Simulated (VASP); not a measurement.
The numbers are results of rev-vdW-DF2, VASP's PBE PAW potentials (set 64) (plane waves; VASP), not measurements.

A VASP calculation is set up with these files.

File KPOINTS:
```
Regular mesh
0
G
7 7 7
0 0 0
```

POSCAR:
```
SnTe
1.0
  0.0000000000   3.2466831258   3.2466831258
  3.2466831258   0.0000000000   3.2466831258
  3.2466831258   3.2466831258   0.0000000000
Sn Te
1 1
Cartesian
  0.0000000000   0.0000000000   0.0000000000
  3.2466831258   3.2466831258   3.2466831258
```

### INCAR
```
ZAB_VDW = -1.8867
PARAM1 = 0.1234568
PREC = Accurate
ISIF = 2   # forces and stress, cell fixed
ALGO = Normal   # blocked Davidson
LMAXMIX = 4
EDIFF = 1E-7   # SCF stop (eV)
ISMEAR = 0   # Gaussian
NELM = 100   # most electronic steps
LCHARG = F
GGA = MK
LREAL = F   # projection in real space or not
SIGMA = 0.05
LWAVE = F
LASPH = T
SYSTEM = SnTe
ENCUT = 520
PARAM2 = 0.7114
LUSE_VDW = T
AGGAC = 0.0
```

POTCAR, in this order: Sn_d Te (PBE.64 set). Program: vasp_std.

The run wrote:

### OUTCAR
```
 ion  position               nearest neighbor table
   1  0.000  0.000  0.000-   2 3.25   2 3.25   2 3.25   2 3.25   2 3.25   2 3.25
   2  0.500  0.500  0.500-   1 3.25   1 3.25   1 3.25   1 3.25   1 3.25   1 3.25
  LATTYP: Found a face centered cubic cell.
 ALAT       =     6.4933662516
 Subroutine PRICEL returns:
 Original cell was already a primitive cell.
 Subroutine GETGRP returns: Found 48 space group operations
The static configuration has the point symmetry O_h .
The dynamic configuration has the point symmetry O_h .
 Subroutine INISYM returns: Found 48 space group operations
 Subroutine IBZKPT returns following result:
 Found     20 irreducible k-points:

 Following reciprocal coordinates:
            Coordinates               Weight
  0.000000  0.000000  0.000000      1.000000
  0.142857  0.000000  0.000000      8.000000
  0.285714  0.000000  0.000000      8.000000
  0.428571  0.000000  0.000000      8.000000
  0.142857  0.142857  0.000000      6.000000
  0.285714  0.142857  0.000000     24.000000
  0.428571  0.142857  0.000000     24.000000
 -0.428571  0.142857  0.000000     24.000000
 -0.285714  0.142857  0.000000     24.000000
 -0.142857  0.142857  0.000000     12.000000
  0.285714  0.285714  0.000000      6.000000
  0.428571  0.285714  0.000000     24.000000
 -0.428571  0.285714  0.000000     24.000000
 -0.285714  0.285714  0.000000     12.000000
  0.428571  0.428571  0.000000      6.000000
 -0.428571  0.428571  0.000000     12.000000
  0.428571  0.285714  0.142857     24.000000
 -0.428571  0.285714  0.142857     48.000000
 -0.428571  0.428571  0.142857     24.000000
 -0.285714  0.428571  0.142857     24.000000
   k-points           NKPTS =     20   k-points in BZ     NKDIM =     20   number of bands    NBANDS=     14
   number of dos      NEDOS =    301   number of ions     NIONS =      2
   total plane-waves  NPLWV =  46656
   dimension x,y,z NGX =    36 NGY =   36 NGZ =   36
   dimension x,y,z NGXF=    72 NGYF=   72 NGZF=   72
   ions per type =               1   1
   PREC   = accura    normal or accurate (medium, high low for compatibility)
   ISTART =      0    job   : 0-new  1-cont  2-samecut
   ICHARG =      2    charge: 1-file 2-atom 10-const
   ISPIN  =      1    spin polarized calculation?
   LNONCOLLINEAR =      F non collinear calculations
   LSORBIT =      F    spin-orbit coupling
   INIWAV =      1    electr: 0-lowe 1-rand  2-diag
   ENCUT  =  520.0 eV  38.22 Ry    6.18 a.u.   8.54  8.54  8.54*2*pi/ulx,y,z
   NELM   =    100;   NELMIN=  2; NELMDL= -5     # of ELM steps
   EDIFF  = 0.1E-06   stopping-criterion for ELM
   LREAL  =      F    real-space projection
   NLSPLINE    = F    spline interpolate recip. space projectors
   LMAXMIX     =    4 max onsite mixed and CHGCAR
   VOSKOWN=      0    Vosko Wilk Nusair interpolation
   EDIFFG = 0.1E-05   stopping-criterion for IOM
   NSW    =      0    number of steps for IOM
   NBLOCK =      1;   KBLOCK =      1    inner block; outer block
   IBRION =     -1    ionic relax: 0-MD 1-quasi-New 2-CG
   NFREE  =      0    steps in history (QN), initial steepest desc. (CG)
   ISIF   =      2    stress and relaxation
   ISYM   =      2    0-nonsym 1-usesym 2-fastsym
   TEIN   =    0.0    initial temperature
   TEBEG  =    0.0;   TEEND  =   0.0 temperature during run
   SMASS  =  -3.00    Nose mass-parameter (am)
   PSTRESS=    0.0 pullay stress
   NELECT =      20.0000    total number of electrons
   EFERMI =   0.00;   METHOD = LEGACY
   ISMEAR =     0;   SIGMA  =   0.05  broadening in eV -4-tet -1-fermi 0-gaus
   IALGO  =     38    algorithm
   LDIAG  =      T    sub-space diagonalisation (order eigenvalues)
   IMIX   =      4    mixing-type and parameters
     AMIX     =   0.40;   BMIX     =  1.00
     AMIX_MAG =   1.60;   BMIX_MAG =  1.00
...
```

### OSZICAR
```
       N       E                     dE             d eps       ncg     rms          rms(c)
DAV:   1     0.125103195897E+03    0.12510E+03   -0.97951E+03   560   0.158E+03
DAV:   2     0.707676744467E+01   -0.11803E+03   -0.11606E+03   578   0.358E+02
DAV:   3    -0.288906288378E+01   -0.99658E+01   -0.99368E+01   734   0.963E+01
DAV:   4    -0.315473520203E+01   -0.26567E+00   -0.26561E+00   634   0.172E+01
DAV:   5    -0.316542692355E+01   -0.10692E-01   -0.10692E-01   820   0.312E+00    0.367E+00
DAV:   6    -0.307968611223E+01    0.85741E-01   -0.23958E-01   666   0.333E+00    0.232E+00
DAV:   7    -0.308152994054E+01   -0.18438E-02   -0.58296E-02   650   0.124E+00    0.909E-01
DAV:   8    -0.308275432389E+01   -0.12244E-02   -0.65901E-03   620   0.764E-01    0.140E-01
DAV:   9    -0.308281465448E+01   -0.60331E-04   -0.85545E-04   684   0.267E-01    0.374E-02
DAV:  10    -0.308283208770E+01   -0.17433E-04   -0.96750E-05   596   0.779E-02    0.284E-02
DAV:  11    -0.308283840265E+01   -0.63150E-05   -0.23734E-05   590   0.358E-02    0.152E-02
DAV:  12    -0.308283848356E+01   -0.80905E-07   -0.14312E-06   710   0.107E-02    0.768E-03
DAV:  13    -0.308283829885E+01    0.18470E-06   -0.72591E-08   412   0.188E-03    0.386E-03
DAV:  14    -0.308283820134E+01    0.97513E-07   -0.17179E-07   348   0.471E-03
   1 F= -.30828382E+01 E0= -.30828382E+01  d E =-.628071E-18
```

### OUTCAR
```
------------------------ aborting loop because EDIFF is reached ----------------------------------------
  FORCE on cell =-STRESS in cart. coord.  units (eV):
  Direction    XX          YY          ZZ          XY          YZ          ZX
  --------------------------------------------------------------------------------------
  Total       -0.9379185     -0.9379185     -0.9379185      0.0000000     -0.0000000     -0.0000000
  in kB      -21.9546228    -21.9546228    -21.9546228      0.0000000     -0.0000000     -0.0000000
  external PRESSURE =     -21.9546228 kB  Pullay stress =       0.0000000 kB
  volume of cell :       68.45
      direct lattice vectors                 reciprocal lattice vectors
     0.000000000  3.246683126  3.246683126    -0.154003326  0.154003326  0.154003326
     3.246683126  0.000000000  3.246683126     0.154003326 -0.154003326  0.154003326
     3.246683126  3.246683126  0.000000000     0.154003326  0.154003326 -0.154003326
 POSITION                                       TOTAL-FORCE (eV/Angst)
 -----------------------------------------------------------------------------------
      0.00000      0.00000      0.00000         0.000000      0.000000      0.000000
      3.24668      3.24668      3.24668        -0.000000     -0.000000     -0.000000
 -----------------------------------------------------------------------------------
    total drift:                               -0.000000      0.000000      0.000000
  FREE ENERGIE OF THE ION-ELECTRON SYSTEM (eV)
  ---------------------------------------------------
  free  energy   TOTEN  =        -3.0828382013 eV

  energy  without entropy=       -3.0828382013  energy(sigma->0) =       -3.08283820
```
(Selected blocks of OUTCAR.)

### OUTCAR
```
 val. band max:        5.4245577272   @ k =   0.4286   0.0000   0.0000

 cond. band min:       6.1078848631   @ k =   0.4286   0.0000   0.0000


 Fermi energy:         5.7186038421

 k-point     1 :       0.0000    0.0000    0.0000
  band No.  band energies     occupation
      1     -16.0610      2.00000
      2     -16.0610      2.00000
      3     -16.0570      2.00000
      4     -16.0570      2.00000
      5     -16.0570      2.00000
      6      -6.4085      2.00000
      7       0.6742      2.00000
      8       3.8829      2.00000
      9       3.8829      2.00000
     10       3.8829      2.00000
     11       8.8788      0.00000
     12       8.8788      0.00000
     13       8.8788      0.00000
     14      10.7366      0.00000

 k-point     2 :       0.1429    0.0000    0.0000
  band No.  band energies     occupation
      1     -16.0615      2.00000
      2     -16.0615      2.00000
      3     -16.0568      2.00000
      4     -16.0563      2.00000
      5     -16.0563      2.00000
      6      -6.2610      2.00000
      7       0.0579      2.00000
      8       3.9150      2.00000
      9       3.9150      2.00000
     10       4.2794      2.00000
     11       8.1605      0.00000
     12       8.1794      0.00000
     13       8.1794      0.00000
     14      10.6750      0.00000

 k-point     3 :       0.2857    0.0000    0.0000
  band No.  band energies     occupation
      1     -16.0628      2.00000
      2     -16.0628      2.00000
      3     -16.0563      2.00000
      4     -16.0543      2.00000
      5     -16.0543      2.00000
      6      -5.8638      2.00000
      7      -1.1006      2.00000
      8       4.0253      2.00000
      9       4.0253      2.00000
     10       4.8892      2.00000
     11       7.0239      0.00000
     12       7.0899      0.00000
     13       7.0899      0.00000
     14      11.2585      0.00000

 k-point     4 :       0.4286    0.0000    0.0000
  band No.  band energies     occupation
...
```

Spin-orbit coupling is left out, though it shifts the bands of the heavy elements here. The band edges printed are the extremes on the 7×7×7 mesh, which misses the L point (0.5 0 0). SnTe's narrow gap lies at or near L, so the distance between these edges overstates it.

The compound is SnTe in the rock salt structure, which distorts at low temperature. This cell is one point of a volume scan, at 1.06 of the reference volume.
